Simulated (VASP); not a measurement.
Level of theory: PBE GGA, VASP's PBE PAW potentials (set 64) (plane waves; VASP).

VASP input:

File POSCAR:
```
Ge(100) with 4 NH2
56.49920
  0.1441767317   0.0000000000   0.0000000000
  0.0000000000   0.1441767317   0.0000000000
  0.0000000000   0.0000000000   0.5000000000
Ge H N
32 16 4
Cart
  0.0000007601   0.0000016124   0.1500982133
  0.0360379823   0.1441759929   0.1751909319
  0.0360460988   0.0359424459   0.2008535416
  0.1441632493   0.0361978221   0.2263105414
  0.0000078553   0.1441673179   0.2518417321
  0.0359858289   0.0000130288   0.2776539575
  0.0360128054   0.0367144328   0.3035707126
  0.0000803718   0.0481261181   0.3271777981
  0.0000006522   0.0720865736   0.1500924942
  0.0360391837   0.0720917850   0.1752574970
  0.0360474303   0.1082323325   0.2008549755
  0.1441598774   0.1079837061   0.2263057759
  0.0000040308   0.0720883796   0.2518235146
  0.0359788171   0.0720861929   0.2769789242
  0.0360650957   0.1074435147   0.3035351271
  0.1438086959   0.0957304432   0.3267804718
  0.0720891260   0.0000016124   0.1500982133
  0.1081263482   0.1441759929   0.1751909319
  0.1081344646   0.0359424459   0.2008535416
  0.0720748834   0.0361978221   0.2263105414
  0.0720962212   0.1441673179   0.2518417321
  0.1080741947   0.0000130288   0.2776539575
  0.1081011712   0.0367144328   0.3035707126
  0.0721687376   0.0481261181   0.3271777981
  0.0720890181   0.0720865736   0.1500924942
  0.1081275496   0.0720917850   0.1752574970
  0.1081357962   0.1082323325   0.2008549755
  0.0720715115   0.1079837061   0.2263057759
  0.0720923967   0.0720883796   0.2518235146
  0.1080671829   0.0720861929   0.2769789242
  0.1081534615   0.1074435147   0.3035351271
  0.0717203300   0.0957304432   0.3267804718
  0.1441750271   0.0213811760   0.1327638276
  0.1441750140   0.1227971884   0.1327643022
  0.1441758323   0.0934778563   0.1327803528
  0.1441745798   0.0507001042   0.1327786199
  0.0720866612   0.0213811760   0.1327638276
  0.0720866482   0.1227971884   0.1327643022
  0.0720874664   0.0934778563   0.1327803528
  0.0720862139   0.0507001042   0.1327786199
  0.1310026347   0.0446677433   0.3681215549
  0.1433881823   0.0194254420   0.3657254194
  0.1319761679   0.1193060667   0.3662030078
  0.1429139873   0.0932669891   0.3688335384
  0.0589142688   0.0446677433   0.3681215549
  0.0712998164   0.0194254420   0.3657254194
  0.0598878020   0.1193060667   0.3662030078
  0.0708256215   0.0932669891   0.3688335384
  0.0007742610   0.0368524624   0.3598690721
  0.0005927386   0.1078687869   0.3592670962
  0.0728626269   0.0368524624   0.3598690721
  0.0726811044   0.1078687869   0.3592670962
```

File KPOINTS:
```
Automatic mesh
0
Gamma
4 4 1
0 0 0
```

**INCAR**
```
EDIFF=1E-6
LVHAR=.TRUE.
SYMPREC=1E-4
LASPH=.TRUE.   # aspherical one-centre terms
LWAVE=.TRUE.
LREAL=Auto
NELMIN=4
GGA=PE   # PBE
DIPOL=0.5 0.5 0.5
SIGMA=0.05   # width (eV)
NELM=100   # most electronic steps
LDIPOL=.TRUE.
ISMEAR=0   # Gaussian
PREC=Normal
LCHARG=.FALSE.
IDIPOL=3
ALGO=Normal
LMAXMIX=4
ENCUT=450   # plane-wave cut-off (eV)
LORBIT=11
SYSTEM=Ge(100) with 4 NH2
```

POTCAR, in this order: Ge H N (PBE.64 set). Program: vasp_std. Read from the step before: WAVECAR.

What VASP printed:

OUTCAR:
```
 ion  position               nearest neighbor table
   1  0.000  0.000  0.300-  33 1.56  34 1.56   2 2.48  18 2.48
   2  0.250  1.000  0.350-   1 2.48  17 2.48   3 2.50  11 2.50
   3  0.250  0.249  0.402-  20 2.49   4 2.49   2 2.50  10 2.50
   4  1.000  0.251  0.453-  13 2.49  19 2.49   3 2.49   5 2.50
   5  0.000  1.000  0.504-   6 2.50  12 2.50   4 2.50  22 2.51
   6  0.250  0.000  0.555-   5 2.50  21 2.51   7 2.54  15 2.54
   7  0.250  0.255  0.607-  14 2.50   8 2.51  24 2.52   6 2.54
   8  0.001  0.334  0.654-  49 1.95   7 2.51  23 2.52  16 2.69
   9  0.000  0.500  0.300-  36 1.55  35 1.55  10 2.48  26 2.48
  10  0.250  0.500  0.351-   9 2.48  25 2.48  11 2.50   3 2.50
  11  0.250  0.751  0.402-  28 2.49  12 2.49   2 2.50  10 2.50
  12  1.000  0.749  0.453-  13 2.49  27 2.49  11 2.49   5 2.50
  13  0.000  0.500  0.504-  14 2.48  30 2.49   4 2.49  12 2.49
  14  0.250  0.500  0.554-  13 2.48  29 2.49  15 2.50   7 2.50
  15  0.250  0.745  0.607-  32 2.49  14 2.50  16 2.53   6 2.54
  16  0.997  0.664  0.654-  50 1.96  31 2.49  15 2.53   8 2.69
  17  0.500  0.000  0.300-  37 1.56  38 1.56  18 2.48   2 2.48
  18  0.750  1.000  0.350-  17 2.48   1 2.48  19 2.50  27 2.50
  19  0.750  0.249  0.402-   4 2.49  20 2.49  18 2.50  26 2.50
  20  0.500  0.251  0.453-  29 2.49   3 2.49  19 2.49  21 2.50
  21  0.500  1.000  0.504-  22 2.50  28 2.50  20 2.50   6 2.51
  22  0.750  0.000  0.555-  21 2.50   5 2.51  23 2.54  31 2.54
  23  0.750  0.255  0.607-  30 2.50  24 2.51   8 2.52  22 2.54
  24  0.501  0.334  0.654-  51 1.95  23 2.51   7 2.52  32 2.69
  25  0.500  0.500  0.300-  40 1.55  39 1.55  26 2.48  10 2.48
  26  0.750  0.500  0.351-  25 2.48   9 2.48  27 2.50  19 2.50
  27  0.750  0.751  0.402-  12 2.49  28 2.49  18 2.50  26 2.50
  28  0.500  0.749  0.453-  29 2.49  11 2.49  27 2.49  21 2.50
  29  0.500  0.500  0.504-  30 2.48  14 2.49  20 2.49  28 2.49
  30  0.750  0.500  0.554-  29 2.48  13 2.49  31 2.50  23 2.50
  31  0.750  0.745  0.607-  16 2.49  30 2.50  32 2.53  22 2.54
  32  0.497  0.664  0.654-  52 1.96  15 2.49  31 2.53  24 2.69
  33  1.000  0.148  0.266-   1 1.56
  34  1.000  0.852  0.266-   1 1.56
  35  1.000  0.648  0.266-   9 1.55
  36  1.000  0.352  0.266-   9 1.55
  37  0.500  0.148  0.266-  17 1.56
  38  0.500  0.852  0.266-  17 1.56
  39  0.500  0.648  0.266-  25 1.55
...
```

### OSZICAR
```
       N       E                     dE             d eps       ncg     rms          rms(c)
DAV:   1    -0.229220401987E+03   -0.22922E+03   -0.23964E-04  2700   0.910E-02    0.182E-02
DAV:   2    -0.229220362430E+03    0.39557E-04   -0.15492E-04  2696   0.826E-02    0.112E-02
DAV:   3    -0.229220353642E+03    0.87885E-05   -0.46931E-05  2624   0.253E-02    0.586E-03
DAV:   4    -0.229220349084E+03    0.45572E-05   -0.12320E-05  2688   0.964E-03    0.308E-03
DAV:   5    -0.229220347159E+03    0.19249E-05   -0.38758E-06  2456   0.625E-03    0.191E-03
DAV:   6    -0.229220347161E+03   -0.12797E-08   -0.13794E-06  1664   0.320E-03
   1 F= -.22922035E+03 E0= -.22922035E+03  d E =-.100036E-15
```

**OUTCAR**
```
------------------------ aborting loop because EDIFF is reached ----------------------------------------
  FORCE on cell =-STRESS in cart. coord.  units (eV):
  Direction    XX          YY          ZZ          XY          YZ          ZX
  --------------------------------------------------------------------------------------
  Total        0.6596342      0.9196858     -8.8489224     -0.2054620     -0.1680163      2.6164316
  in kB        0.5638018      0.7860729     -7.5633416     -0.1756122     -0.1436067      2.2363137
  external PRESSURE =      -2.0711556 kB  Pullay stress =       0.0000000 kB
  volume of cell :     1874.51
      direct lattice vectors                 reciprocal lattice vectors
     8.145870000  0.000000000  0.000000000     0.122761596  0.000000000  0.000000000
     0.000000000  8.145870000  0.000000000     0.000000000  0.122761596  0.000000000
     0.000000000  0.000000000 28.249600000     0.000000000  0.000000000  0.035398731
 POSITION                                       TOTAL-FORCE (eV/Angst)
 -----------------------------------------------------------------------------------
      0.00004      0.00009      8.48043        -0.002481      0.001662     -0.065877
      2.03612      8.14583      9.89815        -0.002137     -0.000400     -0.084017
      2.03658      2.03072     11.34806        -0.005522     -0.023329     -0.068254
      8.14511      2.04515     12.78636        -0.003354      0.037005     -0.036919
      0.00044      8.14534     14.22886        -0.019231     -0.010193      0.060699
      2.03317      0.00074     15.68723         0.005873      0.008422      0.376818
      2.03469      2.07434     17.15150         0.016164      0.114691      0.098354
      0.00454      2.71909     18.48528        -0.022326     -0.366271      0.532792
      0.00004      4.07283      8.48011        -0.002174     -0.000229     -0.041210
      2.03619      4.07313      9.90191         0.005152     -0.000417     -0.020890
      2.03665      6.11504     11.34815        -0.004637      0.022450     -0.067803
      8.14492      6.10099     12.78610        -0.012462     -0.034615     -0.042900
      0.00023      4.07294     14.22783        -0.025471     -0.002256     -0.094567
      2.03277      4.07281     15.64909        -0.028044     -0.012480     -0.122325
      2.03765      6.07047     17.14949        -0.167472     -0.133295      0.022081
      8.12508      5.40869     18.46284        -0.042597      0.231608      0.639316
      4.07298      0.00009      8.48043        -0.002481      0.001662     -0.065877
      6.10905      8.14583      9.89815        -0.002137     -0.000400     -0.084017
      6.10951      2.03072     11.34806        -0.005522     -0.023329     -0.068254
      4.07217      2.04515     12.78636        -0.003354      0.037005     -0.036919
      4.07338      8.14534     14.22886        -0.019231     -0.010193      0.060699
      6.10611      0.00074     15.68723         0.005873      0.008422      0.376818
      6.10763      2.07434     17.15150         0.016164      0.114691      0.098354
      4.07748      2.71909     18.48528        -0.022326     -0.366271      0.532792
      4.07297      4.07283      8.48011        -0.002174     -0.000229     -0.041210
      6.10912      4.07313      9.90191         0.005152     -0.000417     -0.020890
      6.10959      6.11504     11.34815        -0.004637      0.022450     -0.067803
      4.07198      6.10099     12.78610        -0.012462     -0.034615     -0.042900
      4.07316      4.07294     14.22783        -0.025471     -0.002256     -0.094567
      6.10571      4.07281     15.64909        -0.028044     -0.012480     -0.122325
      6.11058      6.07047     17.14949        -0.167472     -0.133295      0.022081
      4.05214      5.40869     18.46284        -0.042597      0.231608      0.639316
      8.14577      1.20802      7.50105        -0.001000      0.028677      0.095291
      8.14577      6.93794      7.50108        -0.000547     -0.026023      0.096017
      8.14582      5.28142      7.50198        -0.000004      0.034282      0.099685
      8.14575      2.86452      7.50189        -0.001043     -0.033513      0.097138
      4.07284      1.20802      7.50105        -0.001000      0.028677      0.095291
      4.07284      6.93794      7.50108        -0.000547     -0.026023      0.096017
      4.07288      5.28142      7.50198        -0.000004      0.034282      0.099685
      4.07281      2.86452      7.50189        -0.001043     -0.033513      0.097138
      7.40154      2.52369     20.79857        -0.306221      0.372830      0.136331
      8.10132      1.09752     20.66319         0.344122      0.439588     -1.016782
      7.45655      6.74070     20.69018         0.305465     -0.489465     -0.965618
      8.07453      5.26951     20.83880         0.060307     -1.214798      1.010134
      3.32861      2.52369     20.79857        -0.306221      0.372830      0.136331
      4.02838      1.09752     20.66319         0.344122      0.439588     -1.016782
      3.38361      6.74070     20.69018         0.305465     -0.489465     -0.965618
      4.00159      5.26951     20.83880         0.060307     -1.214798      1.010134
      0.04375      2.08213     20.33231         0.033145      0.000088      0.079949
      0.03349      6.09450     20.29830        -0.123506      1.055981     -0.717443
      4.11668      2.08213     20.33231         0.033145      0.000088      0.079949
      4.10642      6.09450     20.29830        -0.123506      1.055981     -0.717443
 -----------------------------------------------------------------------------------
    total drift:                                0.010618     -0.054989      0.163147
  FREE ENERGIE OF THE ION-ELECTRON SYSTEM (eV)
  ---------------------------------------------------
  free  energy   TOTEN  =      -229.2203471608 eV

  energy  without entropy=     -229.2203471608  energy(sigma->0) =     -229.22034716

 total charge

# of ion       s       p       d       tot
------------------------------------------
    1        1.102   1.359   0.080   2.541
    2        1.122   1.232   0.053   2.407
    3        1.130   1.210   0.055   2.394
    4        1.133   1.209   0.055   2.397
    5        1.137   1.195   0.053   2.385
    6        1.140   1.162   0.052   2.353
    7        1.142   1.193   0.049   2.384
    8        1.116   1.124   0.089   2.330
    9        1.102   1.358   0.080   2.540
   10        1.123   1.225   0.052   2.401
   11        1.130   1.210   0.055   2.395
   12        1.133   1.210   0.055   2.397
   13        1.132   1.218   0.057   2.406
   14        1.131   1.225   0.056   2.412
   15        1.141   1.197   0.050   2.387
   16        1.118   1.127   0.088   2.333
   17        1.102   1.359   0.080   2.541
   18        1.122   1.232   0.053   2.407
   19        1.130   1.210   0.055   2.394
   20        1.133   1.209   0.055   2.397
   21        1.137   1.195   0.053   2.385
   22        1.140   1.162   0.052   2.353
   23        1.142   1.193   0.049   2.384
   24        1.116   1.124   0.089   2.330
   25        1.102   1.358   0.080   2.540
   26        1.123   1.225   0.052   2.401
   27        1.130   1.210   0.055   2.395
   28        1.133   1.210   0.055   2.397
   29        1.132   1.218   0.057   2.406
   30        1.131   1.225   0.056   2.412
   31        1.141   1.197   0.050   2.387
   32        1.118   1.127   0.088   2.333
...
```
(Selected blocks of OUTCAR.)

**OUTCAR**
```
 val. band max:       -1.1466480606   @ k =   0.0000   0.0000   0.0000

 cond. band min:      -0.5215825731   @ k =   0.0000   0.5000   0.0000


 Fermi energy:        -0.8672750880

 k-point     1 :       0.0000    0.0000    0.0000
  band No.  band energies     occupation
      1     -17.4734      2.00000
      2     -17.4267      2.00000
      3     -17.3150      2.00000
      4     -17.2682      2.00000
      5     -12.9886      2.00000
      6     -12.4700      2.00000
      7     -11.7108      2.00000
      8     -11.3787      2.00000
      9     -11.3319      2.00000
     10     -11.3237      2.00000
     11     -11.2985      2.00000
     12     -11.2761      2.00000
     13     -11.1950      2.00000
     14     -10.8608      2.00000
     15     -10.5851      2.00000
     16     -10.5434      2.00000
     17     -10.2683      2.00000
     18      -9.7463      2.00000
     19      -9.4690      2.00000
     20      -9.4676      2.00000
     21      -9.4489      2.00000
     22      -9.4464      2.00000
     23      -9.3896      2.00000
     24      -9.3173      2.00000
     25      -9.2824      2.00000
     26      -8.9854      2.00000
     27      -8.3304      2.00000
     28      -8.1961      2.00000
     29      -8.0574      2.00000
     30      -8.0399      2.00000
     31      -7.9753      2.00000
     32      -7.8040      2.00000
     33      -7.7771      2.00000
     34      -7.7512      2.00000
     35      -7.6649      2.00000
     36      -7.5401      2.00000
     37      -7.4113      2.00000
     38      -7.3684      2.00000
     39      -6.3817      2.00000
     40      -6.2032      2.00000
     41      -6.1508      2.00000
     42      -5.9398      2.00000
     43      -5.3380      2.00000
     44      -5.2655      2.00000
     45      -5.1831      2.00000
     46      -4.5974      2.00000
     47      -4.3981      2.00000
     48      -4.3287      2.00000
     49      -4.2220      2.00000
     50      -4.1222      2.00000
     51      -4.1047      2.00000
...
```

This is a single-point run on a geometry that is not relaxed: force components on the NH2 groups exceed 1 eV/Å.  At this cut-off the stress carries a Pulay error, which pulls relaxed volumes low.

The cell is a thin slab with vacuum, built from Ge (diamond).
